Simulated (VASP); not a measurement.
OSZICAR of a VASP run on Li2O (antifluorite):

OSZICAR:
```
       N       E                     dE             d eps       ncg     rms          rms(c)
DAV:   1     0.413894065286E+02    0.41389E+02   -0.66667E+03   940   0.141E+03
DAV:   2    -0.108648502802E+02   -0.52254E+02   -0.50221E+02  1112   0.245E+02
DAV:   3    -0.160614156086E+02   -0.51966E+01   -0.51740E+01  1672   0.628E+01
DAV:   4    -0.161257101120E+02   -0.64295E-01   -0.64269E-01  1272   0.836E+00
DAV:   5    -0.161265518753E+02   -0.84176E-03   -0.84170E-03  1344   0.606E-01    0.748E+00
DAV:   6    -0.143853046265E+02    0.17412E+01   -0.97311E+00   946   0.199E+01    0.289E+00
DAV:   7    -0.143515179832E+02    0.33787E-01   -0.23747E-01  1062   0.416E+00    0.148E+00
DAV:   8    -0.143507305818E+02    0.78740E-03   -0.60039E-02  1118   0.310E+00    0.360E-01
DAV:   9    -0.143495979524E+02    0.11326E-02   -0.71853E-03  1216   0.800E-01    0.110E-01
DAV:  10    -0.143500990259E+02   -0.50107E-03   -0.10020E-03  1018   0.264E-01    0.527E-02
DAV:  11    -0.143500801993E+02    0.18827E-04   -0.46000E-05  1264   0.880E-02    0.113E-02
DAV:  12    -0.143500821442E+02   -0.19448E-05   -0.58648E-06  1124   0.248E-02    0.242E-03
DAV:  13    -0.143500823180E+02   -0.17388E-06   -0.80100E-07  1180   0.924E-03    0.959E-04
DAV:  14    -0.143500822634E+02    0.54611E-07   -0.29215E-08   742   0.212E-03
   1 F= -.14350082E+02 E0= -.14350082E+02  d E =-.242302E-15
```

**Question.** Which electronic solver shows in the log?

**Answer.** It is blocked Davidson (ALGO = Normal, or the opening steps of other solvers). The INCAR had ALGO = Normal.

**Question.** Can the final energy be trusted as converged?

**Answer.** The calculation finished and met its thresholds. It stopped with EDIFF = 1E-7, NELM = 100 (PBE GGA, plane waves, VASP's PBE PAW potentials (set 64)).

The compound is Li2O in the antifluorite structure. It was relaxed first.
